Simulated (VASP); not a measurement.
All values below come from PBEsol GGA, VASP's PBE PAW potentials (set 64) (plane waves; VASP 6.6.1).

The input files of a VASP run:

### POSCAR
```
CaGaSi
1
    4.0995081079     0.0000000000     0.0000000000
   -2.0497540540     3.5502780882    -0.0000000000
    0.0000000000     0.0000000000     4.2878320418
Ca Ga Si
1 1 1
Direct
  0.6666670000   0.3333330000   0.0000000000
  0.0000000000   0.0000000000   0.5000000000
  0.3333330000   0.6666670000   0.5000000000
```

### KPOINTS
```
Automatic mesh
0
Gamma
8 8 8
0 0 0
```

### INCAR
```
# general
SYSTEM =CaGaSi
PREC   =Accurate
ENCUT  =480
LREAL  =F
LASPH  =T

# electronic loop
EDIFF  =1E-7
NELM   =100
ALGO   =Normal
LMAXMIX=4

# smearing
ISMEAR =1
SIGMA  =0.1

# functional
GGA    =PS

# ions
ISIF   =2

# output
LWAVE  =F
LCHARG =F
```

POTCAR, in this order: Ca_sv Ga_d Si (PBE.64 set). Program: vasp_std.

The resulting files:

File OUTCAR:
```
 ion  position               nearest neighbor table
   1  0.667  0.333  0.000-
   2  0.000  0.000  0.500-   3 2.37   3 2.37   3 2.37
   3  0.333  0.667  0.500-   2 2.37   2 2.37   2 2.37
  LATTYP: Found a hexagonal cell.
 ALAT       =     4.0995081079
 C/A-ratio  =     1.0459381782
 Subroutine PRICEL returns:
 Original cell was already a primitive cell.
 Subroutine GETGRP returns: Found 12 space group operations
The static configuration has the point symmetry D_3h.
The dynamic configuration has the point symmetry D_3h.
 Subroutine INISYM returns: Found 12 space group operations
 Subroutine IBZKPT returns following result:
 Found     50 irreducible k-points:

 Following reciprocal coordinates:
            Coordinates               Weight
  0.000000  0.000000  0.000000      1.000000
  0.125000  0.000000  0.000000      6.000000
  0.250000  0.000000  0.000000      6.000000
  0.375000  0.000000  0.000000      6.000000
  0.500000  0.000000  0.000000      3.000000
  0.125000  0.125000  0.000000      6.000000
  0.250000  0.125000  0.000000     12.000000
  0.375000  0.125000  0.000000     12.000000
  0.250000  0.250000  0.000000      6.000000
  0.375000  0.250000  0.000000      6.000000
  0.000000  0.000000  0.125000      2.000000
  0.125000  0.000000  0.125000     12.000000
  0.250000  0.000000  0.125000     12.000000
  0.375000  0.000000  0.125000     12.000000
  0.500000  0.000000  0.125000      6.000000
  0.125000  0.125000  0.125000     12.000000
  0.250000  0.125000  0.125000     24.000000
  0.375000  0.125000  0.125000     24.000000
  0.250000  0.250000  0.125000     12.000000
  0.375000  0.250000  0.125000     12.000000
  0.000000  0.000000  0.250000      2.000000
  0.125000  0.000000  0.250000     12.000000
...
```

OSZICAR:
```
       N       E                     dE             d eps       ncg     rms          rms(c)
DAV:   1     0.173629250604E+03    0.17363E+03   -0.13048E+04  1700   0.191E+03
DAV:   2     0.183274233076E+00   -0.17345E+03   -0.17120E+03  1734   0.405E+02
DAV:   3    -0.125159796755E+02   -0.12699E+02   -0.12579E+02  3137   0.100E+02
DAV:   4    -0.128959633813E+02   -0.37998E+00   -0.37924E+00  2245   0.133E+01
DAV:   5    -0.129129873892E+02   -0.17024E-01   -0.17019E-01  2866   0.209E+00    0.502E+00
DAV:   6    -0.127584033435E+02    0.15458E+00   -0.37995E-01  2284   0.969E+00    0.289E+00
DAV:   7    -0.127192195428E+02    0.39184E-01   -0.92587E-02  2397   0.308E+00    0.575E-01
DAV:   8    -0.127165799496E+02    0.26396E-02   -0.12439E-02  2446   0.130E+00    0.809E-02
DAV:   9    -0.127165697510E+02    0.10199E-04   -0.67916E-04  2659   0.286E-01    0.546E-02
DAV:  10    -0.127165838560E+02   -0.14105E-04   -0.86838E-05  2801   0.939E-02    0.121E-02
DAV:  11    -0.127165821926E+02    0.16634E-05   -0.14232E-05  2532   0.251E-02    0.472E-03
DAV:  12    -0.127165824741E+02   -0.28155E-06   -0.92448E-07  2223   0.118E-02    0.147E-03
DAV:  13    -0.127165823328E+02    0.14131E-06   -0.23077E-07  1727   0.515E-03    0.175E-04
DAV:  14    -0.127165823183E+02    0.14536E-07   -0.15502E-08  1369   0.132E-03
   1 F= -.12716582E+02 E0= -.12716900E+02  d E =0.954487E-03
```

### OUTCAR
```
------------------------ aborting loop because EDIFF is reached ----------------------------------------
  FORCE on cell =-STRESS in cart. coord.  units (eV):
  Direction    XX          YY          ZZ          XY          YZ          ZX
  --------------------------------------------------------------------------------------
  Total        0.0529019      0.0529019      0.0872474     -0.0000000     -0.0000000     -0.0000000
  in kB        1.3581562      1.3581561      2.2399126     -0.0000000     -0.0000000     -0.0000000
  external PRESSURE =       1.6520750 kB  Pullay stress =       0.0000000 kB
  volume of cell :       62.41
      direct lattice vectors                 reciprocal lattice vectors
     4.099508108  0.000000000  0.000000000     0.243931704  0.140834038  0.000000000
    -2.049754054  3.550278088  0.000000000     0.000000000  0.281668076  0.000000000
     0.000000000  0.000000000  4.287832042     0.000000000  0.000000000  0.233218090
  FREE ENERGIE OF THE ION-ELECTRON SYSTEM (eV)
  ---------------------------------------------------
  free  energy   TOTEN  =       -12.7165823183 eV

  energy  without entropy=      -12.7175368056  energy(sigma->0) =      -12.71690048
```
(Selected blocks of OUTCAR.)

The structure comes from a computed database's CaGaSi entry (P-6m2); how it stands against other phases isn't given here. It was relaxed first. The electron count is odd and the run is not spin-polarised, which forces a metal.
